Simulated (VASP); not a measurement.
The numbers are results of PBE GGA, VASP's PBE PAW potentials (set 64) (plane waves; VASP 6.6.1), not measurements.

A VASP calculation is set up with these files.

### POSCAR
```
Ga31P32
11.0671090
  1.0000000189   0.0000000000   0.0000000000
  0.0000000000   1.0000000189   0.0000000000
  0.0000000000   0.0000000000   1.0000000189
Ga P
31 32
Cartesian
  0.4998298673   0.0004164494   0.0001345880
  0.7498259362   0.2499326477   0.0005325990
  0.7498350027   0.9998109725   0.2505909704
  0.9999413594   0.0000493269   0.0000046150
  0.2504891198   0.2503707791   0.0003830762
  0.5002492935   0.4997867266   0.0002207879
  0.7498028983   0.7498112683   0.0001028208
  0.2504320184   0.0005669575   0.2504413074
  0.5008538691   0.2521864209   0.2522828050
  0.7479785443   0.4992752770   0.2522840509
  0.5002465844   0.0001601572   0.5001225161
  0.7478179621   0.2523998781   0.4991287364
  0.7496368055   0.0003674248   0.7496440639
  0.9999884231   0.5000969602   0.0002338000
  0.2499223568   0.7501994112   0.0004200132
  0.0003761220   0.2503772102   0.2504794578
  0.2518573285   0.5005626440   0.2517620516
  0.4995299205   0.7483045065   0.2517789700
  0.9998685698   0.0002598701   0.4999248504
  0.2520861300   0.2520082231   0.5007662311
  0.7482224514   0.7480750655   0.5008291723
  0.2502612786   0.0000256579   0.7498386272
  0.4993332412   0.2520575156   0.7481263476
  0.7482795698   0.5004562222   0.7483547063
  0.9998942229   0.7499717749   0.2504006041
  0.0000641036   0.4998377721   0.5000161162
  0.2518129111   0.7485157879   0.4995264079
  0.0003221097   0.2500277042   0.7498405814
  0.2518753391   0.4995920282   0.7482960776
  0.5006112141   0.7482070992   0.7485776577
  0.9999758673   0.7500023264   0.7497175041
  0.6251916667   0.1251679278   0.1256624684
  0.8747940424   0.3747642368   0.1255852063
  0.8747491458   0.1255518223   0.3747911781
  0.1250609139   0.1251331459   0.1250245979
  0.3751282652   0.3749856766   0.1254367567
  0.6251716504   0.6250304813   0.1253354074
  0.8749649117   0.8750383299   0.1250986516
  0.3751426167   0.1255161970   0.3751362025
  0.6227397800   0.3773037234   0.3771883457
  0.8748024442   0.6251816291   0.3750864657
  0.6250218895   0.1255626929   0.6249938525
  0.8749442313   0.3748294452   0.6251703927
  0.8749328622   0.1250930335   0.8750226287
  0.1251609559   0.6251893893   0.1255247501
  0.3748574474   0.8750447447   0.1254928529
  0.1254565852   0.3751201974   0.3751352267
  0.3763205390   0.6236421516   0.3763030987
  0.6250712041   0.8747422229   0.3752437886
  0.1254272265   0.1252452262   0.6250839595
  0.3766898513   0.3768111874   0.6233175337
  0.6235127051   0.6234151571   0.6236260812
  0.8746471360   0.8749965104   0.6252509453
  0.3747231194   0.1254467158   0.8748380893
  0.6251425565   0.3747796292   0.8751032356
  0.8748685007   0.6252987887   0.8748349495
  0.1253846410   0.8749850436   0.3747712276
  0.1251958332   0.6252064943   0.6250283705
  0.3751499407   0.8749011521   0.6252637010
  0.1254862715   0.3747875760   0.8749169725
  0.3748143988   0.6251779519   0.8752695970
  0.6253091276   0.8750066149   0.8748348748
  0.1249427329   0.8751403772   0.8749389963
```

**INCAR**
```
EDIFF  =  1E-6
ISMEAR  =  0   ! Gaussian
SIGMA  =  0.05   ! width (eV)
LASPH  =  .TRUE.   ! aspherical one-centre terms
LMAXMIX  =  4
NELECT  =  251.0
LCHARG  =  .FALSE.
NELMIN  =  4
LREAL  =  Auto   ! projection in real space or not
ISYM  =  0
MAGMOM  =  63*0.0476
LWAVE  =  .TRUE.
ALGO  =  Fast   ! Davidson, then RMM-DIIS
GGA  =  PE
ISPIN  =  2   ! spin-polarised
LORBIT  =  11
NUPDOWN  =  3
PREC  =  Normal
ENCUT  =  400
LHYPERFINE  =  .TRUE.
NELM  =  100   ! most electronic steps
SYSTEM  =  Ga31P32
```

**KPOINTS**
```
Automatic mesh
0
G
  1 1 1
0 0 0
```

POTCAR, in this order: Ga P (PBE.64 set). Program: vasp_gam. Read from the step before: WAVECAR.

What VASP printed:

OUTCAR:
```
 ion  position               nearest neighbor table
   1  0.500  0.000  0.000-  54 2.40  32 2.40  46 2.40  62 2.40
   2  0.750  0.250  0.001-  32 2.39  33 2.40  55 2.40  44 2.40
   3  0.750  1.000  0.251-  49 2.39  34 2.40  32 2.40  38 2.40
   4  1.000  0.000  0.000-  63 2.40  44 2.40  38 2.40  35 2.40
   5  0.250  0.250  0.000-  36 2.39  54 2.39  60 2.40  35 2.40
   6  0.500  0.500  0.000-  55 2.40  36 2.40  37 2.40  61 2.40
   7  0.750  0.750  0.000-  37 2.39  56 2.40  62 2.40  38 2.40
   8  0.250  0.001  0.250-  39 2.39  46 2.40  57 2.40  35 2.40
   9  0.501  0.252  0.252-  40 2.38  39 2.40  36 2.40  32 2.42
  10  0.748  0.499  0.252-  40 2.38  37 2.40  41 2.40  33 2.42
  11  0.500  0.000  0.500-  42 2.40  49 2.40  39 2.40  59 2.40
  12  0.748  0.252  0.499-  40 2.38  42 2.40  43 2.40  34 2.42
  13  0.750  0.000  0.750-  42 2.39  53 2.39  62 2.40  44 2.40
  14  1.000  0.500  0.000-  45 2.40  56 2.40  33 2.40  60 2.40
  15  0.250  0.750  0.000-  46 2.40  45 2.40  61 2.40  63 2.40
  16  0.000  0.250  0.250-  47 2.39  34 2.39  33 2.40  35 2.40
  17  0.252  0.501  0.252-  48 2.38  36 2.40  47 2.40  45 2.41
  18  0.500  0.748  0.252-  48 2.38  37 2.40  49 2.40  46 2.41
  19  1.000  0.000  0.500-  34 2.40  50 2.40  53 2.40  57 2.40
  20  0.252  0.252  0.501-  51 2.38  39 2.40  47 2.40  50 2.41
  21  0.748  0.748  0.501-  52 2.38  41 2.40  49 2.40  53 2.41
  22  0.250  0.000  0.750-  59 2.39  50 2.39  54 2.40  63 2.40
  23  0.499  0.252  0.748-  51 2.38  42 2.40  55 2.40  54 2.41
  24  0.748  0.500  0.748-  52 2.38  43 2.40  55 2.40  56 2.41
...
```

### OSZICAR
```
       N       E                     dE             d eps       ncg     rms          rms(c)
DAV:   1    -0.285664142944E+03   -0.28566E+03   -0.10257E-04   776   0.211E-02    0.128E-02
RMM:   2    -0.285664133367E+03    0.95764E-05   -0.25838E-05   691   0.870E-03    0.595E-03
RMM:   3    -0.285664132132E+03    0.12353E-05   -0.12903E-05   663   0.498E-03    0.317E-03
RMM:   4    -0.285664132402E+03   -0.27014E-06   -0.40069E-06   542   0.296E-03
   1 F= -.28566413E+03 E0= -.28562603E+03  d E =-.761950E-01  mag=     3.0000
```

**OUTCAR**
```
------------------------ aborting loop because EDIFF is reached ----------------------------------------
  FORCE on cell =-STRESS in cart. coord.  units (eV):
  Direction    XX          YY          ZZ          XY          YZ          ZX
  --------------------------------------------------------------------------------------
  Total      -16.6036163    -16.5760935    -16.5974793      0.0815161     -0.0199397      0.0596118
  in kB      -19.6250460    -19.5925147    -19.6177922      0.0963500     -0.0235682      0.0704596
  external PRESSURE =     -19.6117843 kB  Pullay stress =       0.0000000 kB
  volume of cell :     1355.51
      direct lattice vectors                 reciprocal lattice vectors
    11.067109209  0.000000000  0.000000000     0.090357832  0.000000000  0.000000000
     0.000000000 11.067109209  0.000000000     0.000000000  0.090357832  0.000000000
     0.000000000  0.000000000 11.067109209     0.000000000  0.000000000  0.090357832
 POSITION                                       TOTAL-FORCE (eV/Angst)
 -----------------------------------------------------------------------------------
      5.53167      0.00461      0.00149        -0.002750     -0.007071     -0.003298
      8.29841      2.76603      0.00589         0.007587      0.011284     -0.009811
      8.29851     11.06502      2.77332         0.001831      0.006218      0.002788
     11.06646      0.00055      0.00005        -0.002762      0.005363      0.001052
      2.77219      2.77088      0.00424        -0.007290     -0.001743     -0.011360
      5.53631      5.53119      0.00244         0.003300      0.001020     -0.007092
      8.29815      8.29824      0.00114         0.000306      0.000769     -0.001086
      2.77156      0.00627      2.77166        -0.005478     -0.009476     -0.005527
      5.54300      2.79097      2.79204         0.005210      0.004427     -0.010071
      8.27796      5.52553      2.79206        -0.004604     -0.007035     -0.004910
      5.53628      0.00177      5.53491         0.000932     -0.006984      0.001433
      8.27618      2.79334      5.52391         0.009451     -0.014781      0.003676
      8.29631      0.00407      8.29639         0.003005     -0.003058      0.006751
     11.06698      5.53463      0.00259        -0.003522      0.006240     -0.005625
      2.76592      8.30254      0.00465         0.000596     -0.001226      0.000256
      0.00416      2.77095      2.77208        -0.005401      0.000987     -0.003859
      2.78733      5.53978      2.78628         0.003497      0.001273     -0.000364
      5.52835      8.28157      2.78647        -0.000345     -0.006381      0.003075
     11.06565      0.00288      5.53272        -0.000596     -0.000111      0.003212
      2.78986      2.78900      5.54203         0.002581     -0.001071      0.002189
      8.28066      8.27903      5.54273        -0.002679     -0.002729      0.003937
      2.76967      0.00028      8.29855         0.005105      0.001768      0.001537
      5.52618      2.78955      8.27960        -0.008467      0.003075     -0.002852
      8.28129      5.53860      8.28212        -0.006086      0.007548     -0.008302
     11.06594      8.30002      2.77121         0.004269      0.000891      0.002913
      0.00071      5.53176      5.53373        -0.000462      0.000545      0.005912
      2.78684      8.28391      5.52831         0.002398     -0.004947      0.003958
      0.00356      2.76708      8.29857         0.001305      0.005823      0.004942
      2.78753      5.52904      8.28147         0.006256     -0.000554     -0.003133
      5.54032      8.28049      8.28459         0.000310     -0.013880      0.002937
     11.06684      8.30036      8.29721        -0.000549     -0.001345     -0.000906
      6.91906      1.38525      1.39072         0.000836     -0.000155      0.003771
      9.68144      4.14756      1.38987         0.001780     -0.000795     -0.000820
      9.68094      1.38950      4.14785        -0.004712     -0.001315      0.002535
      1.38406      1.38486      1.38366        -0.001199     -0.004031      0.003363
      4.15159      4.15001      1.38822         0.000999      0.001542      0.006245
      6.91884      6.91728      1.38710         0.002619      0.004884      0.001590
      9.68333      9.68414      1.38448         0.000675     -0.001944     -0.001498
      4.15174      1.38910      4.15167        -0.002486     -0.000442      0.000388
      6.89193      4.17566      4.17438        -0.002184      0.015777      0.014115
      9.68153      6.91895      4.15112        -0.007560     -0.004542     -0.003997
      6.91719      1.38962      6.91688         0.002228      0.004473     -0.001019
      9.68310      4.14828      6.91883        -0.000717     -0.004073      0.001788
      9.68298      1.38442      9.68397         0.005331     -0.001044     -0.001130
      1.38517      6.91904      1.38920        -0.004446      0.006989     -0.001432
      4.14859      9.68422      1.38884        -0.002475      0.002462      0.001910
      1.38844      4.15150      4.15166        -0.002286     -0.004183     -0.000204
      4.16478      6.90192      4.16459         0.007875      0.013016      0.007759
      6.91773      9.68087      4.15286        -0.003969     -0.006788      0.002803
      1.38812      1.38610      6.91787        -0.000049      0.000689      0.000550
      4.16887      4.17021      6.89832         0.009654      0.013078      0.009216
      6.90048      6.89940      6.90174        -0.011922     -0.014291      0.004850
      9.67982      9.68368      6.91972        -0.003255     -0.001067     -0.006840
      4.14710      1.38833      9.68193         0.005862      0.003627     -0.005289
      6.91852      4.14773      9.68486         0.005848     -0.003375     -0.000652
      9.68227      6.92025      9.68189        -0.003618     -0.000348     -0.001653
      1.38765      9.68355      4.14763         0.000850      0.002202     -0.000771
      1.38556      6.91923      6.91726         0.004619      0.003382      0.001068
      4.15183      9.68263      6.91986         0.002159     -0.004403     -0.002311
      1.38877      4.14781      9.68280        -0.003950      0.000638     -0.005412
      4.14811      6.91891      9.68670        -0.002868      0.010492     -0.002139
      6.92036      9.68379      9.68189        -0.001665     -0.003072     -0.002398
      1.38275      9.68527      9.68305         0.001078     -0.002220      0.003240
 -----------------------------------------------------------------------------------
    total drift:                                0.051277      0.059781      0.126455
  FREE ENERGIE OF THE ION-ELECTRON SYSTEM (eV)
  ---------------------------------------------------
  free  energy   TOTEN  =      -285.6641324023 eV

  energy  without entropy=     -285.5879374077  energy(sigma->0) =     -285.62603490

 total charge

# of ion       s       p       d       tot
------------------------------------------
    1        1.057   1.200   0.147   2.404
    2        1.049   1.213   0.151   2.413
    3        1.049   1.214   0.151   2.413
    4        1.048   1.212   0.151   2.411
    5        1.049   1.215   0.151   2.415
    6        1.049   1.208   0.150   2.407
    7        1.049   1.213   0.151   2.413
    8        1.049   1.214   0.151   2.414
    9        1.052   1.206   0.150   2.408
   10        1.052   1.204   0.149   2.405
   11        1.049   1.209   0.151   2.408
   12        1.052   1.205   0.149   2.406
   13        1.049   1.214   0.151   2.414
   14        1.057   1.199   0.147   2.403
   15        1.048   1.212   0.151   2.411
   16        1.049   1.214   0.151   2.414
   17        1.052   1.208   0.150   2.410
   18        1.051   1.205   0.150   2.407
   19        1.057   1.199   0.147   2.404
   20        1.052   1.207   0.150   2.409
   21        1.052   1.206   0.150   2.408
...
```
(Selected blocks of OUTCAR.)

**OUTCAR**
```
 val. band max:        2.9129376114   @ k =   0.0000   0.0000   0.0000

 cond. band min:       3.1814347446   @ k =   0.0000   0.0000   0.0000


 Fermi energy:         2.9217023724

 spin component 1

 k-point     1 :       0.0000    0.0000    0.0000
  band No.  band energies     occupation
      1      -9.2707      1.00000
      2      -8.3768      1.00000
      3      -8.3765      1.00000
      4      -8.3700      1.00000
      5      -8.3679      1.00000
      6      -8.3666      1.00000
      7      -8.2434      1.00000
      8      -7.6486      1.00000
      9      -7.6480      1.00000
     10      -7.6466      1.00000
     11      -7.6450      1.00000
     12      -7.6439      1.00000
     13      -7.6420      1.00000
     14      -7.6404      1.00000
     15      -7.6381      1.00000
     16      -7.6183      1.00000
     17      -7.6171      1.00000
     18      -7.6141      1.00000
     19      -7.5664      1.00000
     20      -7.4776      1.00000
     21      -7.4745      1.00000
     22      -7.4711      1.00000
     23      -7.0959      1.00000
     24      -6.6956      1.00000
     25      -6.6941      1.00000
     26      -6.6930      1.00000
     27      -6.6361      1.00000
     28      -6.6345      1.00000
     29      -6.6328      1.00000
     30      -6.5622      1.00000
     31      -6.5570      1.00000
     32      -6.5506      1.00000
     33      -3.6660      1.00000
     34      -3.6656      1.00000
     35      -3.6470      1.00000
     36      -3.4987      1.00000
     37      -3.4688      1.00000
     38      -3.4681      1.00000
     39      -3.4677      1.00000
     40      -3.4674      1.00000
     41      -3.4660      1.00000
     42      -3.4650      1.00000
     43      -3.4625      1.00000
     44      -3.4607      1.00000
     45      -2.9749      1.00000
     46      -2.4359      1.00000
     47      -2.4354      1.00000
     48      -2.4249      1.00000
     49      -2.4240      1.00000
...
```

The cell is charged, with a uniform compensating background.  The supercell is sampled at Γ alone, which is coarse: total energies, pressure and levels can be off, energies of defects by several tenths of an eV.

The cell is a supercell with a defect, built from GaP (zinc blende): vac_Ga, charge +2 (the whole cell's charge).  The entropy term of 0.076 eV shows that holes are smeared over several nearly degenerate, partly filled levels at the top of the valence band: the charge need not sit on the vacancy, and the printed band edges don't bound a true gap.  Its total moment is held at 3 μB by NUPDOWN, a high-spin state that need not be the ground state: a state of lower spin may lie lower in energy.
